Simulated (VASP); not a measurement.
# LaP (F-43m) in VASP: a series of runs, part 2 of 2

VASP 6.6.1.

## 4. Relaxation of cell and atoms, PBEsol

This run uses another cell than the first one, of 36.35 Å³/atom.

INCAR reads:

```
PREC = Accurate
ENCUT = 500
EDIFF = 1E-7
ISMEAR = -1
SIGMA = 0.02
LREAL = False
LASPH = True
NELM = 200
ALGO = Normal
ISIF = 3
LWAVE = False
LCHARG = False
GGA = PS
IBRION = 2
NSW = 80
EDIFFG = -0.005
GGA_COMPAT = False
NELMIN = 4
LMAXMIX = 6
```

KPOINTS reads:

```
Automatic mesh
0
Gamma
  6 6 6
```

POSCAR reads:

```
LaP
1.0
    0.0000000000      3.3125534403      3.3125534403
    3.3125534403      0.0000000000      3.3125534403
    3.3125534403      3.3125534403      0.0000000000
La P
1 1
Direct
    0.0000000000      0.0000000000      0.0000000000
    0.2500000000      0.2500000000      0.2500000000
```

Potentials or basis: VASP PAW PBE potentials, release 64 (La, P).

On the command line:

```console
cat potpaw_PBE.64/La/POTCAR potpaw_PBE.64/P/POTCAR > POTCAR
mpirun -np 1 vasp_std > vasp.out
```

OUTCAR:

```text
PREC = Accurate
   ENCUT = 500
   EDIFF = 1E-7
   ISMEAR = -1
   LREAL = False
   LASPH = True
   NELM = 200
   ISIF = 3
   GGA = PS
   IBRION = 2
   NSW = 80
   EDIFFG = -0.005
   NELMIN = 4

 ion  position               nearest neighbor table
   1  0.000  0.000  0.000-   2 2.87   2 2.87   2 2.87   2 2.87
   2  0.250  0.250  0.250-   1 2.87   1 2.87   1 2.87   1 2.87

  LATTYP: Found a face centered cubic cell.
 ALAT       =     6.6251068806

  Lattice vectors:

 A1 = (   0.0000000000,   3.3125534403,   3.3125534403)
 A2 = (   3.3125534403,   0.0000000000,   3.3125534403)
 A3 = (   3.3125534403,   3.3125534403,   0.0000000000)

Analysis of symmetry for initial positions (statically):
=====================================================================
 Subroutine PRICEL returns:
 Original cell was already a primitive cell.

 Routine SETGRP: Setting up the symmetry group for a
 face centered cubic supercell.

 Subroutine GETGRP returns: Found 24 space group operations
 (whereof 24 operations were pure point group operations)
 out of a pool of 48 trial point group operations.

The static configuration has the point symmetry T_d .

Analysis of symmetry for dynamics (positions and initial velocities):
=====================================================================
 Subroutine PRICEL returns:
 Original cell was already a primitive cell.

 Routine SETGRP: Setting up the symmetry group for a
 face centered cubic supercell.

 Subroutine GETGRP returns: Found 24 space group operations
 (whereof 24 operations were pure point group operations)
 out of a pool of 48 trial point group operations.

The dynamic configuration has the point symmetry T_d .

 Subroutine INISYM returns: Found 24 space group operations
 (whereof 24 operations are pure point group operations),
 and found     1 'primitive' translations

----------------------------------------------------------------------------------------

                                     Primitive cell

[... 95 lines left out ...]
   EFERMI =   0.00;   METHOD = LEGACY
   ISMEAR =    -1;   SIGMA  =   0.02  broadening in eV -4-tet -1-fermi 0-gaus
   EFERMI_NEDOS =   21; number of points for ismear=-14 and -15
   IALGO  =     38    algorithm
   IMIX   =      4    mixing-type and parameters
     AMIX     =   0.40;   BMIX     =  1.00
     AMIX_MAG =   1.60;   BMIX_MAG =  1.00
  volume/ion in A,a.u.               =      36.35       245.29
  Fermi-wavevector in a.u.,A,eV,Ry     =   0.988421  1.867845 13.292565  0.976976
  Thomas-Fermi vector in A             =   2.119946
   LORBIT       =      0    0 simple, 1 ext, 2 COOP (PROOUT), +10 PAW based schemes
   GGA     = PS    functional components
   LHFCALC =     F    Hartree Fock is set to
   AEXX    =    0.0000 exact exchange contribution
   IVDW    =     0    specifies the selected vdW correction
   LEPSILON=     F    determine dielectric tensor
   LRPA    =     F    only Hartree local field effects (RPA)
 conjugate gradient relaxation of ions
 non-spin polarized calculation
  energy-cutoff  :      500.00
  volume of cell :       72.70
 maximum number of plane-waves:      1873
 NGX is ok and might be reduce to    36
   NGX = 17   NGY = 17   NGZ = 17

--------------------------------------- Ionic step        1  -------------------------------------------

 number of electron      16.0000001 magnetization

 Free energy of the ion-electron system (eV)
  ---------------------------------------------------
  ext. energy  EPLUGINS =         0.00000000
  ---------------------------------------------------
  free energy    TOTEN  =       -13.12698992 eV

  energy without entropy =      -13.12698992  energy(sigma->0) =      -13.12698992

------------------------ aborting loop because EDIFF is reached ----------------------------------------

  FORCE on cell =-STRESS in cart. coord.  units (eV):
  Direction    XX          YY          ZZ          XY          YZ          ZX
  --------------------------------------------------------------------------------------
  -------------------------------------------------------------------------------------
  Total       -0.7576537     -0.7576537     -0.7576537      0.0000000      0.0000000      0.0000000
  in kB      -16.6979317    -16.6979317    -16.6979317      0.0000000      0.0000000      0.0000000
  external PRESSURE =     -16.6979317 kB  Pullay stress =       0.0000000 kB
[... 59 lines left out ...]
--------------------------------------- Ionic step        3  -------------------------------------------

 number of electron      16.0000000 magnetization

 Free energy of the ion-electron system (eV)
  ---------------------------------------------------
  ext. energy  EPLUGINS =         0.00000000
  ---------------------------------------------------
  free energy    TOTEN  =       -13.14082410 eV

  energy without entropy =      -13.14082410  energy(sigma->0) =      -13.14082410

 E-fermi :   4.4059     XC(G=0):  -8.5367

 val. band max:        3.9374867344   @ k =  -0.3333   0.5000   0.1667
 cond. band min:       5.3614834801   @ k =  -0.3333   0.5000   0.1667
 fundamental gap:      1.4239967457
 Fermi energy:         4.4059413759

 k-point     1 :       0.0000    0.0000    0.0000
  band No.  band energies     occupation
      1     -27.7983      2.00000
      2     -11.4630      2.00000
      3     -11.4630      2.00000
      4     -11.4630      2.00000
      5      -4.5220      2.00000
      6       2.6161      2.00000
      7       2.6161      2.00000
      8       2.6161      2.00000
      9       5.6385      0.00000
     10       6.9281      0.00000
     11       6.9281      0.00000
     12       6.9281      0.00000
[... 252 lines left out ...]
  FREE ENERGIE OF THE ION-ELECTRON SYSTEM (eV)
  ---------------------------------------------------
  free  energy   TOTEN  =       -13.1408240958 eV

  energy  without entropy=      -13.1408240958  energy(sigma->0) =      -13.14082410

 reached required accuracy - stopping structural energy minimisation
```

Run time: 48 s. Hardware: 1 thread of Intel Xeon 8481C, shared host; peak memory 0.22 GiB.

What came out:

```yaml
Free_energy: -13.1408 eV
Relaxed_volume: 35.06 Å³/atom
Relaxed_cell: a = 4.629 Å, b = 4.629 Å, c = 4.629 Å, α = 60.00°, β = 60.00°, γ = 60.00°
Space_group_after_relaxing_to_0.1_Å: F-43m (No. 216)
Energy_gained_by_relaxing: 6.9 meV/atom
Ionic_steps: 3
Pressure_after_relaxing: 0.0 GPa
Band_gap_on_the_k_mesh: 1.42 eV
```

Step by step:
```tsv
step	energy change (eV)	largest force (eV/Å)	pressure (GPa)	volume (Å³)
1	0.0000	0.0000	-1.67	72.70
2	-0.0098	0.0000	0.98	68.78
3	-0.0138	0.0000	0.00	70.12
```

Final structure:
```
CELL_PARAMETERS angstrom
0.00000 3.27288 3.27288
3.27288 0.00000 3.27288
3.27288 3.27288 0.00000
ATOMIC_POSITIONS crystal
La 0.00000 0.00000 0.00000
P 0.25000 0.25000 0.25000
```

Caveat: the structure was generated, so it needn't be the stable form of LaP; the PAW data sets were made with another functional, which shifts forces and pressure a little; spin-orbit coupling is left out, which moves the levels of the heavy elements. A k mesh can miss the band edges.

## 5. The runs side by side

| task | level | cell | cutoff (eV) | gap on the mesh (eV) | pressure (GPa) | relaxed volume (Å³/atom) |
| --- | --- | --- | --- | --- | --- | --- |
| relaxation of cell and atoms | PBE | relaxed from a = 4.967 Å, angles 60.0°, 2 atoms | 500 | 1.55 | 0.0 | 36.28 |
| single point | r2SCAN | a = 4.690 Å, angles 60.0°, 2 atoms | 550 | 1.77 | -0.1 | - |
| relaxation of cell and atoms | PBEsol | relaxed from a = 4.685 Å, angles 60.0°, 2 atoms | 500 | 1.42 | 0.0 | 35.06 |

Alike in all rows: potentials or basis VASP PAW PBE potentials, release 64 (La, P); no spin polarisation; k mesh 6 × 6 × 6; smearing fermi-dirac 0.02 eV.

Caveats: the structure was generated, so it needn't be the stable form of LaP; spin-orbit coupling is left out, which moves the levels of the heavy elements; the PAW data sets were made with another functional, which shifts forces and pressure a little (at least some runs); the volume moved by over 15 % at a fixed basis, so the end points are rough (at least some runs).

Absolute energies hang on the potentials; compare differences alone.
